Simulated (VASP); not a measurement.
All values below come from LDA (Ceperley-Alder, Perdew-Zunger), VASP's LDA PAW potentials (set 64) (plane waves; VASP).

VASP ran on this input.

**POSCAR**
```
C
1.0
  1.2011073425  -2.0803779118   0.0000000000
  1.2011073425   2.0803779118   0.0000000000
  0.0000000000   0.0000000000   5.2601594480
C
4
Cartesian
  0.0000000000   0.0000000000   1.3150398620
  0.0000000000   0.0000000000   3.9451195860
  1.2011073425   0.6934606909   1.3150398620
  1.2011073425  -0.6934606909   3.9451195860
```

File KPOINTS:
```
K-points
0
gamma
  14 14 6
```

### INCAR
```
ALGO  =  Normal
EDIFF  =  1E-6
EDIFFG  =  -0.02
ENCUT  =  620
IBRION  =  2
ISIF  =  3
ISMEAR  =  1
LASPH  =  .TRUE.
LCHARG  =  .FALSE.
LREAL  =  .FALSE.
LWAVE  =  .FALSE.
NELM  =  100
NSW  =  40
PREC  =  Accurate
PSTRESS  =  300
SIGMA  =  0.1
SYSTEM  =  C
```

POTCAR, in this order: C (LDA.64 set). Program: vasp_std.

**Question.** Predict the energy per atom (σ→0), volume per atom.

**Answer.** 
| Item | Value |
|---|---|
| energy per atom (σ→0) | -9.988 eV/atom |
| volume per atom | 6.56 Å³/atom |

OSZICAR:
```
...
DAV:   2    -0.399577990280E+02    0.95313E-07   -0.10144E-07  1372   0.268E-03
   3 F= -.35038351E+02 E0= -.35038365E+02  d E =-.106529E-03
       N       E                     dE             d eps       ncg     rms          rms(c)
DAV:   1    -0.399519316577E+02    0.58675E-02   -0.33771E-03  2336   0.496E-01    0.435E-02
DAV:   2    -0.399518631803E+02    0.68477E-04   -0.90423E-05  2576   0.805E-02    0.223E-02
DAV:   3    -0.399518391266E+02    0.24054E-04   -0.75684E-05  2688   0.633E-02    0.493E-03
DAV:   4    -0.399518390811E+02    0.45596E-07   -0.88577E-07  2004   0.894E-03
   4 F= -.35038408E+02 E0= -.35038423E+02  d E =-.577369E-04
```

The compound is C in the graphite structure. This run relaxes it under an external pressure of 30 GPa. The F and E0 in OSZICAR therefore include the PV term (they are enthalpies per cell), while the energy per atom in the table leaves it out. Symmetry was kept, so distortions that lower it aren't found.
